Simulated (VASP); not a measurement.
Input:

```xyz
2
Lattice="3.3331 0.0000 0.0000 0.0000 3.3331 0.0000 0.0000 0.0000 3.3331" Properties=species:S:1:pos:R:3 pbc="T T T"
Ga     0.0000     0.0000     0.0000
As     1.6666     1.6666     1.6666
```

Method: r2SCAN meta-GGA, VASP's PBE PAW potentials (set 64) (plane waves; VASP). Numerical set-up: 400 eV cut-off, 12×12×12 Γ-centred mesh, tetrahedra with Blöchl corrections, potentials Ga_d As.

Q: Tabulate the total density of states (states/eV per cell) against energy (eV; zero at the valence-band maximum or, without a gap, the Fermi level).

A: 
| E (eV) | DOS (states/eV) |
|---|---|
| -9.98 | 0.27 |
| -9.62 | 0.16 |
| -9.26 | 0.04 |
| -8.90 | 0.00 |
| -8.66 | 0.05 |
| -8.30 | 0.23 |
| -7.94 | 0.31 |
| -7.58 | 0.40 |
| -7.22 | 0.50 |
| -6.86 | 0.63 |
| -6.50 | 0.88 |
| -6.14 | 0.79 |
| -5.90 | 0.70 |
| -5.54 | 0.53 |
| -5.18 | 0.49 |
| -4.82 | 0.47 |
| -4.46 | 0.60 |
| -4.10 | 0.64 |
| -3.74 | 0.96 |
| -3.38 | 0.87 |
| -3.14 | 0.72 |
| -2.78 | 0.82 |
| -2.42 | 0.86 |
| -2.06 | 0.89 |
| -1.70 | 0.91 |
| -1.34 | 0.90 |
| -0.98 | 0.91 |
| -0.62 | 1.01 |
| -0.38 | 0.96 |
| -0.02 | 0.97 |
| 0.34 | 0.91 |
| 0.70 | 0.94 |
| 1.06 | 0.99 |
| 1.42 | 0.93 |
| 1.78 | 0.84 |
| 2.14 | 0.76 |
| 2.38 | 0.84 |
| 2.74 | 0.76 |
| 3.10 | 0.52 |
| 3.46 | 0.42 |
Within 2 eV below the Fermi level the largest weight inside VASP's projection spheres is As p, then Ga s.

The structure was generated: GaAs was put into the CsCl type (Pm-3m), which need not be its known phase. It was relaxed first, which changed the volume by +25 %. Only 13 bands were computed, and the highest is occupied at some k-points. The density of states above the Fermi level may therefore lack states from higher bands, and its fall towards the top of the table shouldn't be trusted.
